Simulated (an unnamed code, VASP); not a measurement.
# Cross-check of Ta24O43 (amorphous TaO1.79) between VASP and the unnamed code, part 2 of 2

Wanted: the spread between two codes on one cell, functional and k mesh. Of the first pair: The structure shown is the start of the unnamed-code relaxation below; VASP solves that cell, so the two are compared at the walk's first step.

VASP 6.6.1 and the unnamed code.

So far: Set-up; the unnamed code: relaxation, PBE.

### 3. VASP: single point, PBE, start cell, pair 1

Level of this step: PBE; plane waves and PAW (Ta_pv, O) (VASP).

The same cell, functional, mesh and smearing now go to VASP, with its own data sets.

Lines of VASP's logs that name or quote its potential files are left out.

The input, INCAR:

```
SYSTEM = Ta24O43
PREC = Accurate
ENCUT = 520
EDIFF = 1E-06
NELM = 120
ISMEAR = -1
SIGMA = 0.1
LREAL = Auto
ALGO = Normal
GGA = PE
NBANDS = 312
LASPH = .TRUE.
LORBIT = 11
LWAVE = .FALSE.
LCHARG = .FALSE.
ISIF = 2
GGA_COMPAT = .FALSE.
EFERMI = MIDGAP
NCORE = 2
```

The input, POSCAR:

```
Ta24O43
1.0
    9.7373700000      0.0000000000      0.0000000000
    0.0000000000      9.7373700000      0.0000000000
    0.0000000000      0.0000000000      9.7373700000
Ta O
24 43
Direct
    0.9479253638      0.2706788383      0.2508069427
    0.6470946467      0.6712284734      0.7428699947
    0.9358995293      0.5902209734      0.7856536210
    0.2699394190      0.6794750533      0.7487237314
    0.4369249602      0.8982610294      0.4908306863
    0.8094896260      0.8865022075      0.3583000338
    0.8189685716      0.4394718492      0.0484833174
    0.1855634530      0.0501162018      0.8613619489
    0.3012723148      0.4336181125      0.4351277604
    0.5495118292      0.3916560632      0.3184021969
    0.2400237436      0.1683411435      0.2952131838
    0.7886112985      0.4905225949      0.5078886804
    0.5792118406      0.0872104069      0.7856330816
    0.1110566816      0.4212533775      0.0039846488
    0.9128337529      0.1998691639      0.9338045078
    0.4304139619      0.9351806494      0.9824829497
    0.0087395262      0.5919257459      0.2047472778
    0.3450829125      0.6383961994      0.1971887686
    0.9607625057      0.8943688080      0.6283318802
    0.6698728712      0.2232327620      0.5174805928
    0.5824159912      0.6607328262      0.4140029597
    0.0723706709      0.9233396697      0.1402534771
    0.5168644100      0.4577313998      0.6207220225
    0.7079118900      0.1820409412      0.1360120854
    0.9156168452      0.8059465749      0.1946726888
    0.3712604122      0.0970796016      0.8174794631
    0.2677725094      0.8455568598      0.8829796957
    0.5447158730      0.5868422377      0.2239721814
    0.1556477776      0.5343229229      0.8294744885
    0.5602744889      0.8807717074      0.8366838274
    0.8210944023      0.0608994010      0.2520290386
    0.5589496959      0.0877649714      0.0147267691
    0.7731245706      0.1066407048      0.8208479292
    0.5754633951      0.7830451138      0.5890707655
    0.0055251059      0.8345271875      0.4554309839
    0.9651990219      0.5088540335      0.6146937007
    0.4585837860      0.6100517902      0.7918565280
    0.7868962564      0.6867460105      0.4159850144
    0.0903837484      0.0297718994      0.6909874021
    0.0689816655      0.0599956662      0.2814106889
    0.3073314458      0.8343628721      0.6192842626
    0.2884146335      0.5081865021      0.0648840498
    0.8300495924      0.7775713565      0.7286464415
    0.6086653788      0.1886340973      0.3281276156
    0.7474400172      0.5732656765      0.8894496152
    0.3809036732      0.7427056793      0.3755736919
    0.1888600310      0.2593616141      0.4582551551
    0.5386156632      0.0504859115      0.5894302055
    0.1335165450      0.2331224961      0.9013214040
    0.2583243730      0.0261158814      0.0818701559
    0.1350980809      0.2841218933      0.1599302481
    0.3094778159      0.5413987555      0.5979951465
    0.6383037720      0.3703258683      0.1184919542
    0.8119132784      0.9980518354      0.5322792499
    0.4416182193      0.7891966722      0.1011258687
    0.0717647578      0.7465362824      0.7238812944
    0.5803004302      0.2797572651      0.7043585691
    0.3486875820      0.0241749055      0.3682000376
    0.1711858541      0.7561795433      0.1608237132
    0.3702642500      0.3142532326      0.2586016553
    0.6142726424      0.8817165210      0.3476606106
    0.9256400856      0.3894275354      0.8676880924
    0.8497366332      0.2804350661      0.4636672941
    0.8971621701      0.4680216527      0.3157218017
    0.9793198780      0.6071043824      0.0032349597
    0.0059358944      0.9934304643      0.9685366788
    0.1805929116      0.5507647342      0.3191108071
```

The input, KPOINTS:

```
Automatic mesh
0
Gamma
1 1 1
0 0 0
```

Potentials, in the order of the species: Ta_pv and O (PBE family, release 64).

Launch:

```bash
$ mpirun -np 8 vasp_gam
```

Numbers of over 12 decimals in the logs are rounded to 6 here.

The log of the run:

```text
[banner, memory and clock lines left out]
running    8 mpi-ranks, on    1 nodes
[...]
LDA part: xc-table for (Slater+PW92), standard interpolation
 POSCAR, INCAR and KPOINTS ok, starting setup
[...]
entering main loop
       N       E                     dE             d eps       ncg     rms          rms(c)
DAV:   1     0.685431223959E+04    0.68543E+04   -0.32783E+05   624   0.181E+03
DAV:   2    -0.402173576551E+01   -0.68583E+04   -0.65915E+04   720   0.545E+02
DAV:   3    -0.741102929188E+03   -0.73708E+03   -0.72717E+03   712   0.170E+02
DAV:   4    -0.764594297546E+03   -0.23491E+02   -0.23168E+02   736   0.307E+01
[...]
DAV:  19    -0.648634578857E+03   -0.31204E-05   -0.23886E-05   752   0.122E-02    0.746E-03
DAV:  20    -0.648634580536E+03   -0.16788E-05   -0.87577E-06   616   0.705E-03    0.528E-03
DAV:  21    -0.648634580894E+03   -0.35796E-06   -0.23573E-06   440   0.432E-03
   1 F= -.64863458E+03 E0= -.64834963E+03  d E =-.569911E+00
```

From OUTCAR (step 3):

```text
  Total       38.8026545     22.4962069     31.5781298      0.6992144      1.7064257      5.6046258
  in kB       67.3359516     39.0386564     54.7989162      1.2133774      2.9612356      9.7259534
  external PRESSURE =      53.7245081 kB  Pullay stress =       0.0000000 kB

 POSITION                                       TOTAL-FORCE (eV/Angst)
 -----------------------------------------------------------------------------------
      9.23030      2.63570      2.44220        -0.027693     -0.162513      0.663554
      6.30100      6.53600      7.23360         0.494082      0.151514     -0.363453
      9.11320      5.74720      7.65020         0.081761      0.938252     -0.953870
      2.62850      6.61630      7.29060         0.000844      0.091033      0.390322
      4.25450      8.74670      4.77940        -0.361166      0.811313      0.232986
      7.88230      8.63220      3.48890         0.412742      0.909229      0.235992
      7.97460      4.27930      0.47210        -0.609652      0.995681     -0.081122
      1.80690      0.48800      8.38740         0.386547     -0.897151      0.325314
      2.93360      4.22230      4.23700        -1.346315     -0.555225     -1.100697
      5.35080      3.81370      3.10040         0.152311      1.673336     -0.173235
      2.33720      1.63920      2.87460         1.250062      0.244006     -0.495465
      7.67900      4.77640      4.94550         1.543116      0.113808     -0.454286
      5.64000      0.84920      7.65000         0.015499      0.103311     -0.759286
      1.08140      4.10190      0.03880         0.489771      1.484783     -0.477180
[...]
-----------------------------------------------------------------------------------
    total drift:                               -0.027411     -0.022198      0.013259

  FREE ENERGIE OF THE ION-ELECTRON SYSTEM (eV)
  ---------------------------------------------------
  free  energy   TOTEN  =      -648.6345808941 eV

  energy  without entropy=     -648.0646701938  energy(sigma->0) =     -648.34962554

[... 3 further parts left out ...]
[key lines of the parts left out:]
E-fermi :   4.6041
```

The gap is under twice the smearing width, so the edge states are partly filled and the run can't tell a small gap from a semimetal.

### 4. Differences

Known differences besides the potentials themselves: the data sets hold 570 valence electrons in the unnamed code (on its default PAW (the set named soft_2) files) and 522 in VASP; the cutoff is 420 eV in the unnamed code and 520 eV in VASP (PREC = Accurate, projectors in real space). Total energies have different zeros and are not compared.

Forces on 10 of the 67 atoms, those with the largest forces and the largest differences (eV/Å; atoms numbered as in POSCAR):

| atom | unnamed code x, y, z | VASP x, y, z |
| --- | --- | --- |
| Ta9 | -1.383, -0.536, -1.080 | -1.346, -0.555, -1.101 |
| Ta10 | 0.130, 1.632, -0.216 | 0.152, 1.673, -0.173 |
| Ta15 | -0.833, -3.294, -0.189 | -0.827, -3.353, -0.151 |
| Ta17 | 0.201, 1.471, 0.938 | 0.230, 1.533, 0.953 |
| Ta19 | 0.060, 0.145, -0.009 | 0.020, 0.203, 0.147 |
| Ta23 | -0.940, -0.879, 1.425 | -0.931, -0.866, 1.408 |
| Ta24 | -0.421, -0.791, -1.394 | -0.400, -0.835, -1.449 |
| O35 | -0.464, 0.161, -0.013 | -0.371, 0.080, -0.212 |
| O47 | 0.382, 0.557, 0.287 | 0.306, 0.585, 0.436 |
| O62 | 0.412, 1.398, -0.775 | 0.409, 1.443, -0.823 |

The forces differ by 48 meV/Å r.m.s., which is 8.3 % of the r.m.s. force of 0.587 eV/Å (both taken over all components).

### 5. The unnamed code: relaxation, PBE

This run makes the geometry at which the two programs are then compared. The cell compared in this pair holds 932.48 Å³, against 923.26 Å³ for the pair before.

The structure compared here is the end of the unnamed-code relaxation.

This is the run of step 2 again, met here at its other cell.

### 6. VASP: single point, PBE, relaxed cell, pair 2

The same cell, functional, mesh and smearing now go to VASP, with its own data sets.

INCAR: that of step 3 with these lines changed.

```diff
@@ -2,3 +2,3 @@
 PREC = Accurate
-ENCUT = 520
+ENCUT = 600
 EDIFF = 1E-06
```

The input, POSCAR:

```
Ta24O43
1.0
    9.7101720000     -0.0236340000     -0.0899990000
   -0.0236340000      9.6859050000     -0.0567060000
   -0.0899990000     -0.0567060000      9.9157300000
Ta O
24 43
Direct
    0.9471200000      0.2481300000      0.2615200000
    0.6591200000      0.6624500000      0.7119100000
    0.9479200000      0.5946800000      0.7749800000
    0.2812200000      0.6880500000      0.7550700000
    0.4420500000      0.9068600000      0.4901700000
    0.8161500000      0.8933200000      0.3522800000
    0.8024800000      0.4618800000      0.0255700000
    0.1808800000      0.0460100000      0.8909300000
    0.2429100000      0.4352400000      0.4394000000
    0.5001600000      0.3733400000      0.3302300000
    0.2666700000      0.1810600000      0.2742400000
    0.8199000000      0.4794200000      0.4986900000
    0.5716300000      0.1092800000      0.8038100000
    0.1120300000      0.4375000000      0.0067300000
    0.8871800000      0.1859700000      0.9125600000
    0.4443600000      0.9251600000      0.0135500000
    0.9851000000      0.6062400000      0.1946700000
    0.3224200000      0.6268300000      0.2092700000
    0.9665800000      0.8982200000      0.6268200000
    0.6753300000      0.2138700000      0.5388100000
    0.5905100000      0.6572300000      0.4162000000
    0.0715400000      0.9284800000      0.1174200000
    0.5011200000      0.4534400000      0.6038000000
    0.7074800000      0.1903000000      0.1213300000
    0.9043100000      0.8091600000      0.1843400000
    0.3860600000      0.1101600000      0.8719800000
    0.2719400000      0.8457000000      0.8808400000
    0.5210000000      0.5635900000      0.2475700000
    0.1677400000      0.5443800000      0.8341300000
    0.5692800000      0.9145800000      0.8556000000
    0.8214400000      0.0658700000      0.2628900000
    0.5782400000      0.0231700000      0.1072100000
    0.7762400000      0.1412400000      0.7538600000
    0.5945100000      0.7949800000      0.5790000000
    0.0004300000      0.8440100000      0.4490600000
    0.9841700000      0.4939000000      0.6076600000
    0.4691900000      0.6214400000      0.7758200000
    0.7932500000      0.6672400000      0.3948000000
    0.0954700000      0.0222700000      0.7060900000
    0.0763900000      0.0697700000      0.2545600000
    0.3263200000      0.8349400000      0.6202100000
    0.2968900000      0.4984700000      0.0644700000
    0.8409500000      0.7789800000      0.7311100000
    0.6131800000      0.1999500000      0.3555700000
    0.7421300000      0.5837800000      0.8775000000
    0.3888400000      0.7452700000      0.3778900000
    0.1552700000      0.2610200000      0.4319100000
    0.5382100000      0.0626100000      0.6048900000
    0.1107100000      0.2265400000      0.9386300000
    0.2718600000      0.0174700000      0.0948900000
    0.1275900000      0.3121000000      0.1797500000
    0.3001800000      0.5240200000      0.6063400000
    0.6563000000      0.3835500000      0.1328700000
    0.8145100000      0.9941800000      0.5314800000
    0.4363800000      0.7587200000      0.0985300000
    0.0813600000      0.7350900000      0.6954400000
    0.5612600000      0.2947800000      0.7158400000
    0.3437400000      0.0380900000      0.3861300000
    0.1611400000      0.7578800000      0.1534600000
    0.4166200000      0.2501200000      0.1808200000
    0.6205200000      0.8769000000      0.3514800000
    0.9310000000      0.3939700000      0.8685900000
    0.8510800000      0.2725600000      0.4610500000
    0.9168800000      0.4503700000      0.3125600000
    0.9814000000      0.6171800000      0.9846600000
    0.9702100000      0.9952700000      0.9482500000
    0.1555300000      0.5746900000      0.3290300000
```

KPOINTS is that of step 3.

Launch:

```bash
$ mpirun -np 8 vasp_gam
```

The log of the run:

```text
[... set-up lines as in an earlier step ...]
 entering main loop
       N       E                     dE             d eps       ncg     rms          rms(c)
DAV:   1     0.726764522886E+04    0.72676E+04   -0.35359E+05   624   0.201E+03
DAV:   2     0.612078316528E+02   -0.72064E+04   -0.69275E+04   712   0.579E+02
DAV:   3    -0.743484047831E+03   -0.80469E+03   -0.79177E+03   720   0.180E+02
DAV:   4    -0.770067882352E+03   -0.26584E+02   -0.26328E+02   736   0.332E+01
[...]
DAV:  17    -0.653636784225E+03   -0.58176E-05   -0.29675E-05   728   0.132E-02    0.794E-03
DAV:  18    -0.653636785951E+03   -0.17267E-05   -0.10494E-05   688   0.782E-03    0.608E-03
DAV:  19    -0.653636786138E+03   -0.18653E-06   -0.24430E-06   464   0.445E-03
   1 F= -.65363679E+03 E0= -.65352019E+03  d E =-.233192E+00
```

OUTCAR, selected parts (step 6):

```text
  Total        3.0590969      3.3140623      2.8877806      0.3449540     -0.3430067      0.2962480
  in kB        5.2561260      5.6942064      4.9617711      0.5926983     -0.5893524      0.5090119
  external PRESSURE =       5.3040345 kB  Pullay stress =       0.0000000 kB

 POSITION                                       TOTAL-FORCE (eV/Angst)
 -----------------------------------------------------------------------------------
      9.16730      2.36615      2.49385        -0.034392     -0.031714      0.002596
      6.32044      6.36048      6.96222         0.016525     -0.012259      0.016724
      9.12066      5.69366      7.56546        -0.028406      0.003729      0.043175
      2.64648      6.61492      7.42274        -0.032990     -0.006800     -0.036644
      4.22683      8.74552      4.76918         0.085229      0.049555     -0.030892
      7.87214      8.61335      3.36900         0.059168     -0.076259     -0.018483
      7.77900      4.45331      0.15513         0.031575     -0.002267      0.044653
      1.67511      0.39085      8.81533         0.055518     -0.038854     -0.018107
      2.30887      4.18504      4.31043         0.080787      0.038086     -0.012825
      4.81810      3.58559      3.20829        -0.011390      0.027400      0.055186
      2.56045      1.73188      2.68502        -0.091462     -0.047027      0.022971
      7.90516      4.59596      4.84390        -0.097039      0.001943     -0.019855
      5.47570      0.99938      7.91272         0.049955      0.046859      0.001533
      1.07689      4.23455      0.03184        -0.032673     -0.043357     -0.023002
[...]
-----------------------------------------------------------------------------------
    total drift:                                0.003705      0.005347      0.005600

  FREE ENERGIE OF THE ION-ELECTRON SYSTEM (eV)
  ---------------------------------------------------
  free  energy   TOTEN  =      -653.6367861379 eV

  energy  without entropy=     -653.4035940289  energy(sigma->0) =     -653.52019008

[... 1 part as in an earlier step ...]

[... 2 further parts left out ...]
[key lines of the parts left out:]
E-fermi :   4.2406
```

The run ends at a pressure of 0.53 GPa, with forces up to 0.18 eV/Å.

### 7. Differences

What differs besides the data sets and the points named for the pairs above, as far as they apply: the data sets hold 570 valence electrons in the unnamed code (on its default PAW (the set named soft_2) files) and 522 in VASP; the cutoff is 420 eV in the unnamed code and 600 eV in VASP (PREC = Accurate, projectors in real space). Total energies have different zeros and are not compared.

Both answers:

| quantity | unnamed code | VASP | difference |
| --- | --- | --- | --- |
| pressure (GPa) | 0.00 | 0.53 | -0.53 |
| gap on the k mesh (eV) | 0.424 | 0.422 | +0.002 |

Forces on 7 of the 67 atoms, those with the largest forces and the largest differences (eV/Å; atoms numbered as in POSCAR):

| atom | unnamed code x, y, z | VASP x, y, z |
| --- | --- | --- |
| Ta16 | -0.001, 0.006, -0.012 | -0.115, 0.058, -0.126 |
| Ta19 | -0.017, 0.006, 0.011 | -0.055, 0.011, 0.116 |
| O32 | 0.004, -0.005, 0.015 | 0.107, 0.057, 0.094 |
| O35 | -0.002, 0.001, 0.001 | 0.085, -0.063, -0.148 |
| O47 | -0.002, -0.001, 0.002 | -0.097, -0.112, 0.036 |
| O55 | -0.004, -0.004, 0.007 | 0.005, -0.141, 0.078 |
| O60 | -0.001, -0.004, -0.002 | 0.120, 0.029, -0.125 |

The forces differ by 49 meV/Å r.m.s., where the r.m.s. force is 0.006 eV/Å in the unnamed code and 0.049 eV/Å in VASP: the atoms lie near their places of rest in the unnamed code, so a percentage would say little (all taken over all components). A gap on the mesh is an upper bound, since the band edges may lie between its points; neither run holds spin-orbit coupling, which can move the band edges of a compound of Ta.

### 8. Results

| Property | Result |
| --- | --- |
| r.m.s. force difference (single point, PBE, start cell, pair 1) | 8.3 % of the r.m.s. force |
| r.m.s. force difference (single point, PBE, relaxed cell, pair 2) | 49 meV/Å |
| difference in pressure (single point, PBE, relaxed cell, pair 2) | -0.53 GPa |

**Reading.** The r.m.s. force difference is 49 meV/Å (single point, PBE, relaxed cell, pair 2), beyond the 12 meV/Å picked in this series as the mark of a large difference. The data sets hold unlike numbers of valence electrons (570 in the unnamed code and 522 in VASP), so part of the differences may come from the potentials. What causes the difference of the single point, PBE, start cell, pair 1 pair stays open here. What causes the difference of the single point, PBE, relaxed cell, pair 2 pair stays open here. Such differences can come from data sets, numerical settings and the points named under the comparisons, not from the functional's error against experiment.

[Lines on the potential files, build, host, timing and source positions are cut from VASP's logs without a mark.]

[Logs are printed without paths, hosts, clocks, repeated set-up lines and the standing remarks that a program may print on its own settings, such as how far it seeks lower states.]

[Hosts, paths, dates, database ids (printed as entryN), source tags and the programs' standing remarks are cut or masked in the printed files.]

[VASP runs that did not converge can be left out without a line of their own.]
